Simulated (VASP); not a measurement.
Calculation: modified Becke-Johnson potential (mBJ), VASP's PBE PAW potentials (set 64) (plane waves; VASP).

VASP ran on this input.

**KPOINTS**
```
Automatic mesh
0
Gamma
4 4 4
0 0 0
```

### INCAR
```
# general
SYSTEM =C6Si10
PREC   =Accurate
ENCUT  =500
LREAL  =Auto
LASPH  =T

# electronic loop
EDIFF  =1E-6
NELM   =200
ALGO   =Normal
LMIXTAU=T

# smearing
ISMEAR =0
SIGMA  =0.05

# functional
METAGGA=MBJ

# ions
ISIF   =0

# output
LWAVE  =F
LCHARG =F
```

File POSCAR:
```
C6Si10
1
   -0.0230916754     4.6880379642     4.6834036069
    4.6660831108    -0.1551223994     4.8074533013
    4.6232492249     4.7941007763    -0.1206322954
C Si
6 10
Direct
  0.9983012091   0.0065033747   0.9866203853
  0.9335061752   0.0824606433   0.4791241234
  0.0148846926   0.4932006299   0.9820720236
  0.1441342398   0.5290859283   0.7104797899
  0.6591492519   0.1189783631   0.6029142400
  0.4977482255   0.5009988061   0.0042948727
  0.0884730317   0.1440512623   0.1279175543
  0.0880089103   0.1049509409   0.6403250317
  0.1344053503   0.6409918710   0.0978025058
  0.0233998829   0.5221509000   0.5202136345
  0.5164532730   0.0093550976   0.9486388198
  0.6442360871   0.1534737832   0.0915712719
  0.5137193553   0.0149256387   0.4981320017
  0.6468086132   0.6046981128   0.1062354872
  0.4822270262   0.4636591471   0.5331549091
  0.6145446759   0.6105155008   0.6705033491
```

POTCAR, in this order: C Si (PBE.64 set). Program: vasp_std. Read from the step before: WAVECAR.

Output

**OSZICAR**
```
       N       E                     dE             d eps       ncg     rms          rms(c)
DAV:   1     0.238455076517E+03    0.23846E+03   -0.14109E+01  2952   0.230E+01    0.714E+00
DAV:   2     0.238657232148E+03    0.20216E+00   -0.48094E+00  2954   0.127E+01    0.493E+00
DAV:   3     0.240311939033E+03    0.16547E+01   -0.44369E-01  3137   0.278E+00    0.294E+00
DAV:   4     0.242512390095E+03    0.22005E+01   -0.10065E+00  3070   0.395E+00    0.114E+00
DAV:   5     0.243298784714E+03    0.78639E+00   -0.59890E-01  3033   0.290E+00    0.665E-01
DAV:   6     0.243473815658E+03    0.17503E+00   -0.35157E-02  3559   0.950E-01    0.460E-01
DAV:   7     0.243660375566E+03    0.18656E+00   -0.53933E-03  3476   0.339E-01    0.282E-01
DAV:   8     0.243865335477E+03    0.20496E+00   -0.77157E-03  3115   0.367E-01    0.133E-01
DAV:   9     0.243940747303E+03    0.75412E-01   -0.17640E-03  3639   0.181E-01    0.814E-02
DAV:  10     0.243958564935E+03    0.17818E-01   -0.26743E-04  3431   0.746E-02    0.621E-02
DAV:  11     0.243970455118E+03    0.11890E-01   -0.93137E-05  3552   0.403E-02    0.404E-02
DAV:  12     0.243998446436E+03    0.27991E-01   -0.13130E-04  3236   0.454E-02    0.870E-03
DAV:  13     0.244005939418E+03    0.74930E-02   -0.31591E-05  3464   0.298E-02    0.605E-03
DAV:  14     0.244010346432E+03    0.44070E-02   -0.23976E-06  2422   0.760E-03    0.307E-03
DAV:  15     0.244007919032E+03   -0.24274E-02   -0.17985E-06  1885   0.670E-03    0.231E-03
DAV:  16     0.244008983497E+03    0.10645E-02   -0.75671E-07  1663   0.401E-03    0.745E-04
DAV:  17     0.244008355415E+03   -0.62808E-03   -0.15323E-07  1608   0.184E-03    0.134E-03
DAV:  18     0.244009562748E+03    0.12073E-02   -0.95708E-08  1580   0.147E-03    0.304E-04
DAV:  19     0.244009214330E+03   -0.34842E-03   -0.52393E-08  1540   0.114E-03    0.238E-04
DAV:  20     0.244009446827E+03    0.23250E-03   -0.11075E-08  1536   0.489E-04    0.176E-04
DAV:  21     0.244009404415E+03   -0.42412E-04   -0.41842E-09  1530   0.334E-04    0.686E-05
DAV:  22     0.244009502843E+03    0.98428E-04   -0.17054E-09  1527   0.187E-04    0.631E-05
DAV:  23     0.244009485978E+03   -0.16865E-04   -0.60802E-10  1525   0.109E-04    0.409E-05
DAV:  24     0.244009481995E+03   -0.39831E-05   -0.20124E-10  1512   0.569E-05    0.271E-05
DAV:  25     0.244009465347E+03   -0.16648E-04   -0.10842E-10  1506   0.416E-05    0.869E-06
DAV:  26     0.244009472743E+03    0.73963E-05   -0.51063E-11  1503   0.308E-05    0.990E-06
DAV:  27     0.244009468873E+03   -0.38695E-05   -0.27940E-11  1503   0.211E-05    0.432E-06
DAV:  28     0.244009469830E+03    0.95658E-06   -0.98692E-12  1503   0.124E-05
   1 F= 0.24400947E+03 E0= 0.24400957E+03  d E =-.195758E-03
```

### OUTCAR
```
------------------------ aborting loop because EDIFF is reached ----------------------------------------
  volume of cell :      215.49
      direct lattice vectors                 reciprocal lattice vectors
    -0.023091675  4.688037964  4.683403607    -0.106865616  0.105752964  0.107135414
     4.666083111 -0.155122399  4.807453301     0.106817052 -0.100466560  0.101092640
     4.623249225  4.794100776 -0.120632295     0.107957635  0.101925575 -0.101494144
 POSITION                                       TOTAL-FORCE (eV/Angst)
 -----------------------------------------------------------------------------------
      4.56868      9.40902      4.58769         0.112418     -0.392808      0.108456
      2.57832      6.66049      4.71061        -0.505838      0.696747      0.839920
      6.84134      4.70143      2.32228         0.426789      0.323653     -0.763351
      5.75016      3.99975      3.13289        -1.265268     -1.108604      0.804532
      3.32736      5.96209      3.58631         0.370862     -0.886975     -0.672699
      2.34606      2.27634      4.73917        -0.129038     -0.121479      0.357798
      1.26151      1.00567      1.09144        -0.855936      0.660154      1.651279
      3.44806      3.46609      0.83948        -0.323037     -0.308760      1.931494
      3.43998      0.99954      3.69921         0.780317      1.712540     -0.917192
      4.84094      2.52266      2.55705         0.984443     -0.371619     -1.825332
      4.41752      6.96757      2.34930         1.344706      1.817250     -0.159534
      1.12460      3.43540      3.74399        -0.882893     -0.163145     -2.857403
      2.36077      4.79412      2.41762        -1.546952     -0.780169     -0.287380
      3.29779      3.44776      5.92351         1.445631     -1.470297      0.111451
      4.61724      4.74477      4.42317         1.385991      0.919304      1.222294
      5.93443      6.00076      5.73230        -1.342194     -0.525791      0.455667
 -----------------------------------------------------------------------------------
    total drift:                                1.166915      2.874565     -0.905307
  FREE ENERGIE OF THE ION-ELECTRON SYSTEM (eV)
  ---------------------------------------------------
  free  energy   TOTEN  =       244.0094698301 eV

  energy  without entropy=      244.0096655881  energy(sigma->0) =      244.00956771

     CMBJ =    1.0000

     CMBJA=   -0.0120

     CMBJB=    1.0230

     CMBJE=    0.5000

    CMBJ =    1.1646
```
(Selected blocks of OUTCAR.)

File OUTCAR:
```
 val. band max:        7.5326121551   @ k =  -0.0000   0.0000   0.5000

 cond. band min:       7.6948016113   @ k =   0.2500   0.0000   0.5000


 Fermi energy:         7.6181638347

 k-point     1 :       0.0000    0.0000    0.0000
  band No.  band energies     occupation
      1      -8.5366      2.00000
      2      -7.3346      2.00000
      3      -6.3940      2.00000
      4      -5.5717      2.00000
      5      -4.2581      2.00000
      6      -3.6229      2.00000
      7      -2.2019      2.00000
      8      -2.0973      2.00000
      9      -1.7493      2.00000
     10      -1.5261      2.00000
     11      -1.4255      2.00000
     12      -1.2549      2.00000
     13      -1.1551      2.00000
     14      -0.7639      2.00000
     15      -0.5320      2.00000
     16       2.0063      2.00000
     17       2.3030      2.00000
     18       2.6781      2.00000
     19       2.9932      2.00000
     20       3.1762      2.00000
     21       3.4593      2.00000
     22       3.5824      2.00000
     23       4.5654      2.00000
     24       4.6986      2.00000
     25       5.3805      2.00000
     26       5.4334      2.00000
     27       5.7387      2.00000
     28       6.1535      2.00000
     29       6.4588      2.00000
     30       6.6404      2.00000
     31       6.9175      2.00000
     32       6.9973      2.00000
     33       7.9284      0.00000
     34       8.2391      0.00000
     35       8.3641      0.00000
     36       8.6430      0.00000
     37       9.2755      0.00000
     38       9.3874      0.00000
     39       9.9582      0.00000
     40      10.2986      0.00000
     41      10.5119      0.00000

 k-point     2 :       0.2500    0.0000   -0.0000
  band No.  band energies     occupation
      1      -8.3609      2.00000
      2      -7.4623      2.00000
      3      -6.4379      2.00000
      4      -5.7932      2.00000
      5      -4.3410      2.00000
      6      -3.8448      2.00000
      7      -2.6177      2.00000
...
```

mBJ is a potential without an energy functional, so only the levels count.

The cell's shape comes from a PBE relaxation.
